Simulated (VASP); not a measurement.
# Assorted molecules: screened Coulomb integrals of an active space by constrained RPA

LDA, constrained RPA for the effective Coulomb interaction, VASP 6.6.1. Empty bands asked for: 120; Cutoff of the response function (eV): 90; k mesh: 1 × 1 × 1. Cutoff, mesh and other numerical settings are chosen for each system.

| System | SMILES | Target states | Screened Coulomb integral, mean over all pairs of target states (eV) | Bare Coulomb integral, mean over all pairs (eV) |
|---|---|---|---|---|
| GeH₂S | [SH][GeH] | HOMO and LUMO | 6.31 | 8.97 |
| SnS | [S][Sn] | HOMO-1 to LUMO+1 | 4.94 | 8.89 |
| PbS | [S][Pb] | HOMO-1 to LUMO+1 | 4.57 | 8.75 |
| BH₃Se | B[SeH] | HOMO and LUMO | 7.06 | 9.67 |
| AlHBrF | [F][AlH][Br] | HOMO and LUMO | 6.42 | 8.25 |
| CNH₂I | N=CI | HOMO and LUMO | 6.24 | 8.65 |
| C₂H₂IF | FC=CI | HOMO and LUMO | 5.98 | 8.32 |

Limits: the molecule sits in a small periodic box, whose images bear on all the integrals, and no larger one was tried; noted for SnS: bands 9 and 10 have equal energies; bands 11 and 12 have equal energies, and equal levels are mixed arbitrarily, so single integrals with them aren't fixed; noted for PbS: bands 10 and 11 have equal energies; bands 12 and 13 have equal energies, and equal levels are mixed arbitrarily, so single integrals with them aren't fixed.

## Input for PbS

INCAR.step1:
```
SYSTEM = PbS
ENCUT = 350 ; PREC = Accurate
ISMEAR = -1 ; SIGMA = 0.02
LASPH = .TRUE. ; EDIFF = 1E-7
GGA = CA ; ALGO = Normal
NELM = 150 ; LWAVE = .TRUE.
LCHARG = .FALSE.
```

INCAR.step2, as INCAR.step1 but for:
```
- ALGO = Normal
- NELM = 150
+ ALGO = Exact
+ NELM = 1
+ NBANDS = 131
+ LOPTICS = .TRUE.
```

INCAR.step3:
```
SYSTEM = PbS
ENCUT = 350 ; PREC = Accurate
ISMEAR = -1 ; SIGMA = 0.02
LASPH = .TRUE. ; GGA = CA
ALGO = CRPA ; NBANDS = 132
ENCUTGW = 90 ; PRECFOCK = Fast
LOCALIZED_BASIS = BLOCH ; LWAVE = .FALSE.
LCHARG = .FALSE. ; NCRPA_BANDS = 10 11 12 13
NTARGET_STATES = 10 11 12 13
```

KPOINTS:
```
k-points
0
Gamma
  1 1 1
```

POSCAR:
```
PbS
1.0
    5.0000000000      0.0000000000      0.0000000000
    0.0000000000      5.0000000000      0.0000000000
    0.0000000000      0.0000000000      7.2900000000
S Pb
1 1
Direct
    0.5000000000      0.5000000000      0.3431506900
    0.5000000000      0.5000000000      0.6568493100
```

Commands (each step's output is kept before the next begins):
```
cat potpaw_LDA.64/S_GW/POTCAR potpaw_LDA.64/Pb_d_GW/POTCAR > POTCAR
cp INCAR.step1 INCAR
mpirun -np 4 vasp_std > vasp.out
cp INCAR.step2 INCAR
mpirun -np 4 vasp_std > vasp.out
cp INCAR.step3 INCAR
mpirun -np 4 vasp_std > vasp.out
```

Run times: 7 timed runs behind this (inputs of 2 to 6 atoms) took 18 s to 39 min of wall time each (median 4.5 min), on 4 MPI ranks of Intel Xeon Platinum 8488C (Sapphire Rapids). The hosts were shared with other jobs, which can slow a run.
